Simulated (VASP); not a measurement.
NbSiO4:

```
CELL_PARAMETERS angstrom
3.20000 -3.20000 0.00000
3.20000 3.20000 0.00000
0.00000 0.00000 2.95000
ATOMIC_POSITIONS crystal
Nb 0.00000 0.00000 0.00000
Si 0.50000 0.50000 0.50000
O 0.78200 0.21800 0.50000
O 0.21800 0.78200 0.50000
O 0.32000 0.32000 0.00000
O 0.68000 0.68000 0.00000
```

The cell was built by a generator and needn't be a form met in nature.

| Item | Value |
| --- | --- |
| Program | VASP 6.6.1 |
| Task | relaxation of cell and atoms |
| Functional | PBE |
| Potentials or basis | VASP PAW PBE potentials, release 64 (Nb_sv, Si, O) |
| Cutoff | 520 eV |
| k mesh | 3 × 3 × 5 |
| Occupations | gaussian, width 0.15 eV |
| Spin | no spin polarisation |

At the start: pressure -1.6 GPa; volume 10.07 Å³/atom.

**Question.** Where does the relaxation end?

**Answer.** Over 6 steps the energy falls by 48.3 meV/atom and the volume is 9.90 Å³/atom (-1.6 %); space group Cmmm (No. 65, to 0.05 Å).

Step by step:
| step | energy change (eV) | largest force (eV/Å) | pressure (GPa) | volume (Å³) |
| --- | --- | --- | --- | --- |
| 1 | 0.0000 | 1.6086 | -1.62 | 60.42 |
| 2 | -0.2713 | 0.2459 | -0.19 | 59.48 |
| 3 | -0.2730 | 0.4122 | 0.13 | 59.41 |
| 4 | -0.2837 | 0.3847 | 0.15 | 59.38 |
| 5 | -0.2882 | 0.1933 | 0.07 | 59.39 |
| 6 | -0.2900 | 0.0330 | 0.00 | 59.43 |

Final structure:
```xyz
6
Lattice="3.2310 -3.2796 0.0000 3.2310 3.2796 0.0000 0.0000 0.0000 2.8043" Properties=species:S:1:pos:R:3 pbc="T T T"
Nb    3.2310   -3.2796    0.0000
Si    3.2310    0.0000    1.4022
O     3.2310   -1.7748    1.4022
O     3.2310    1.7748    1.4022
O     2.0449    0.0000    0.0000
O     4.4170    0.0000    2.8043
```

Caveat: the k mesh is coarse (spacing up to 0.46 Å⁻¹), so the values aren't converged; an odd number of electrons without spin polarisation forces a metal; a magnetic or distorted state may lie lower.

Time and hardware: the PBE cell relaxation behind this (6 atoms in its input) needed 43 s of wall time on 2 MPI ranks of Intel Xeon Platinum 8259CL (Skylake/Cascade Lake). Launch command: `mpirun -np 2 vasp_std > vasp.out`. The host was shared, so the time is rough.
